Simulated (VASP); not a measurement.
Method: PBEsol GGA with spin-orbit coupling, VASP's PBE PAW potentials (set 64) (plane waves; VASP).

The input files of a VASP run:

KPOINTS_OPT:
```
k-points along high-symmetry lines
5
Line-mode
Reciprocal
  0.000000   0.000000   0.000000 ! GAMMA
  0.500000   0.000000   0.000000 ! M

  0.500000   0.000000   0.000000 ! M
  0.333333   0.333333   0.000000 ! K

  0.333333   0.333333   0.000000 ! K
  0.000000   0.000000   0.000000 ! GAMMA

  0.000000   0.000000   0.000000 ! GAMMA
  0.000000   0.000000   0.500000 ! A

  0.000000   0.000000   0.500000 ! A
  0.500000   0.000000   0.500000 ! L

  0.500000   0.000000   0.500000 ! L
  0.333333   0.333333   0.500000 ! H

  0.333333   0.333333   0.500000 ! H
  0.000000   0.000000   0.500000 ! A

  0.500000   0.000000   0.500000 ! L
  0.500000   0.000000   0.000000 ! M

  0.333333   0.333333   0.500000 ! H
  0.333333   0.333333   0.000000 ! K
```

KPOINTS:
```
Automatic
0
G
5 5 2
```

INCAR:
```
SYSTEM = HgTe
PREC = Accurate; ENCUT = 400; LREAL = .False.
LASPH = .True.
EDIFF = 1E-6; NELM = 100; ALGO = Normal
LMAXMIX = 6
ISMEAR = 0; SIGMA = 0.05
GGA = PS; GGA_COMPAT = .False.
MAGMOM = 0 0 0 0 0 0 0 0 0 0 0 0 0 0 0 0 0 0
LSORBIT = .True.
LWAVE = .False.; LCHARG = .False.
```

File POSCAR:
```
HgTe
1
    4.5193445276     0.0000000000    -0.0000000000
   -2.2596722638     3.9138673182    -0.0000000000
   -0.0000000000    -0.0000000000    10.1735602423
Hg Te
3 3
Direct
  0.6488436951   0.6488436951   0.0000000000
  0.3511563049   0.0000000000   0.6666670000
  0.0000000000   0.3511563049   0.3333330000
  0.5414481077   0.5414481077   0.5000000000
  0.4585518923   0.0000000000   0.1666670000
  1.0000000000   0.4585518923   0.8333330000
```

POTCAR, in this order: Hg Te (PBE.64 set). Program: vasp_ncl.

Output

**OUTCAR**
```
 ion  position               nearest neighbor table
   1  0.649  0.649  0.000-   6 2.74   5 2.74   6 3.11   5 3.11   5 3.60   6 3.60
   2  0.351  0.000  0.667-   6 2.74   4 2.74   6 3.11   4 3.11   6 3.60   4 3.60
   3  0.000  0.351  0.333-   5 2.74   4 2.74   5 3.11   4 3.11   5 3.60   4 3.60
   4  0.541  0.541  0.500-   3 2.74   2 2.74   3 3.11   2 3.11   2 3.60   3 3.60
   5  0.459  0.000  0.167-   3 2.74   1 2.74   3 3.11   1 3.11   3 3.60   1 3.60
   6  0.000  0.459  0.833-   2 2.74   1 2.74   2 3.11   1 3.11   2 3.60   1 3.60
  LATTYP: Found a hexagonal cell.
 ALAT       =     4.5193445276
 C/A-ratio  =     2.2511141118
 Subroutine PRICEL returns:
 Original cell was already a primitive cell.
 Subroutine GETGRP returns: Found  6 space group operations
The static configuration has the point symmetry C_2 .
 The point group associated with its full space group is D_3 .
The dynamic configuration has the point symmetry C_2 .
The overall configuration has the point symmetry C_2 .
 Subroutine INISYM returns: Found  6 space group operations
 Subroutine IBZKPT returns following result:
 Found     14 irreducible k-points:

 Following reciprocal coordinates:
            Coordinates               Weight
  0.000000  0.000000  0.000000      1.000000
  0.200000 -0.000000  0.000000      6.000000
  0.400000  0.000000  0.000000      6.000000
  0.200000  0.200000  0.000000      3.000000
 -0.200000 -0.200000  0.000000      3.000000
  0.400000  0.200000  0.000000      3.000000
 -0.400000 -0.200000  0.000000      3.000000
  0.000000  0.000000  0.500000      1.000000
  0.200000 -0.000000  0.500000      6.000000
  0.400000  0.000000  0.500000      6.000000
  0.200000  0.200000  0.500000      3.000000
 -0.200000 -0.200000  0.500000      3.000000
  0.400000  0.200000  0.500000      3.000000
 -0.400000 -0.200000  0.500000      3.000000
   k-points           NKPTS =     14   k-points in BZ     NKDIM =     14   number of bands    NBANDS=     64
   number of dos      NEDOS =    301   number of ions     NIONS =      6
   total plane-waves  NPLWV =  63000
   dimension x,y,z NGX =    30 NGY =   30 NGZ =   70
   dimension x,y,z NGXF=    60 NGYF=   60 NGZF=  140
   ions per type =               3   3
   PREC   = accura    normal or accurate (medium, high low for compatibility)
   ISTART =      0    job   : 0-new  1-cont  2-samecut
   ICHARG =      2    charge: 1-file 2-atom 10-const
   ISPIN  =      1    spin polarized calculation?
   LNONCOLLINEAR =      T non collinear calculations
   LSORBIT =      T    spin-orbit coupling
   INIWAV =      1    electr: 0-lowe 1-rand  2-diag
   ENCUT  =  400.0 eV  29.40 Ry    5.42 a.u.   7.37  7.37 16.59*2*pi/ulx,y,z
   NELM   =    100;   NELMIN=  2; NELMDL= -5     # of ELM steps
   EDIFF  = 0.1E-05   stopping-criterion for ELM
   LREAL  =      F    real-space projection
   NLSPLINE    = F    spline interpolate recip. space projectors
   LMAXMIX     =    6 max onsite mixed and CHGCAR
   VOSKOWN=      0    Vosko Wilk Nusair interpolation
   EDIFFG = 0.1E-04   stopping-criterion for IOM
   NSW    =      0    number of steps for IOM
   NBLOCK =      1;   KBLOCK =      1    inner block; outer block
   IBRION =     -1    ionic relax: 0-MD 1-quasi-New 2-CG
   NFREE  =      0    steps in history (QN), initial steepest desc. (CG)
   ISIF   =      2    stress and relaxation
   ISYM   =      2    0-nonsym 1-usesym 2-fastsym
   TEIN   =    0.0    initial temperature
   TEBEG  =    0.0;   TEEND  =   0.0 temperature during run
   SMASS  =  -3.00    Nose mass-parameter (am)
   PSTRESS=    0.0 pullay stress
   NELECT =      54.0000    total number of electrons
   EFERMI =   0.00;   METHOD = LEGACY
   ISMEAR =     0;   SIGMA  =   0.05  broadening in eV -4-tet -1-fermi 0-gaus
   IALGO  =     38    algorithm
   LDIAG  =      T    sub-space diagonalisation (order eigenvalues)
   IMIX   =      4    mixing-type and parameters
     AMIX     =   0.40;   BMIX     =  1.00
...
```

File OSZICAR:
```
       N       E                     dE             d eps       ncg     rms          rms(c)
DAV:   1     0.322908639553E+03    0.32291E+03   -0.20788E+04  1792   0.121E+03
DAV:   2     0.638910342507E+01   -0.31652E+03   -0.30552E+03  1960   0.308E+02
DAV:   3    -0.143750350602E+02   -0.20764E+02   -0.20411E+02  2064   0.760E+01
DAV:   4    -0.147649582745E+02   -0.38992E+00   -0.38910E+00  2072   0.932E+00
DAV:   5    -0.147704446388E+02   -0.54864E-02   -0.54858E-02  2064   0.118E+00    0.164E+01
DAV:   6    -0.140420527580E+02    0.72839E+00   -0.21235E+00  1960   0.140E+01    0.123E+01
DAV:   7    -0.140323354979E+02    0.97173E-02   -0.58371E-01  1952   0.357E+00    0.599E+00
DAV:   8    -0.140242749028E+02    0.80606E-02   -0.23862E-02  1960   0.123E+00    0.166E+00
DAV:   9    -0.140221191504E+02    0.21558E-02   -0.47596E-03  1920   0.496E-01    0.852E-01
DAV:  10    -0.140220180046E+02    0.10115E-03   -0.21217E-03  1920   0.216E-01    0.320E-01
DAV:  11    -0.140220383749E+02   -0.20370E-04   -0.72271E-05  2176   0.431E-02    0.517E-02
DAV:  12    -0.140220399031E+02   -0.15282E-05   -0.17968E-05  1968   0.360E-02    0.223E-02
DAV:  13    -0.140220411736E+02   -0.12705E-05   -0.43619E-06  1616   0.937E-03    0.890E-03
DAV:  14    -0.140220418898E+02   -0.71618E-06   -0.46293E-07  1024   0.570E-03
   1 F= -.14022042E+02 E0= -.14022042E+02  d E =-.154701E-07  mag=     0.0000    -0.0000     0.0000
       N       E                     dE             ncg
       N       E                     dE             ncg
       N       E                     dE             ncg
       N       E                     dE             ncg
```

### OUTCAR
```
------------------------ aborting loop because EDIFF is reached ----------------------------------------
  FORCE on cell =-STRESS in cart. coord.  units (eV):
  Direction    XX          YY          ZZ          XY          YZ          ZX
  --------------------------------------------------------------------------------------
  Total       -0.1990385     -0.1990385     -0.2919013      0.0000000      0.0000000     -0.0000000
  in kB       -1.7721199     -1.7721201     -2.5989148      0.0000000      0.0000000     -0.0000000
  external PRESSURE =      -2.0477183 kB  Pullay stress =       0.0000000 kB
  volume of cell :      179.95
      direct lattice vectors                 reciprocal lattice vectors
     4.519344528  0.000000000  0.000000000     0.221271026  0.127750882  0.000000000
    -2.259672264  3.913867318  0.000000000     0.000000000  0.255501763  0.000000000
     0.000000000  0.000000000 10.173560242     0.000000000  0.000000000  0.098294007
 POSITION                                       TOTAL-FORCE (eV/Angst)
 -----------------------------------------------------------------------------------
      1.46617      2.53949      0.00000        -0.005372     -0.009304     -0.000000
      1.58700      0.00000      6.78238         0.010743      0.000000      0.000000
     -0.79350      1.37438      3.39118        -0.005372      0.009304     -0.000000
      1.22350      2.11916      5.08678        -0.003186     -0.005518     -0.000000
      2.07235      0.00000      1.69560         0.006371      0.000000      0.000000
     -1.03618      1.79471      8.47796        -0.003186      0.005518     -0.000000
 -----------------------------------------------------------------------------------
    total drift:                                0.000506      0.000876     -0.000000
  FREE ENERGIE OF THE ION-ELECTRON SYSTEM (eV)
  ---------------------------------------------------
  free  energy   TOTEN  =       -14.0220418898 eV

  energy  without entropy=      -14.0220418743  energy(sigma->0) =      -14.02204188

 Ion:    1  E_soc:     -0.5718288

 Ion:    2  E_soc:     -0.5718288

 Ion:    3  E_soc:     -0.5718288

 Ion:    4  E_soc:     -0.2197106

 Ion:    5  E_soc:     -0.2197106

 Ion:    6  E_soc:     -0.2197106
```
(Selected blocks of OUTCAR.)

The path is coarsely sampled, so an indirect gap can come out somewhat too large.

The structure comes from a computed database's HgTe entry (P3_221); how it stands against other phases isn't given here. It was relaxed first, which changed the volume by -8 %.
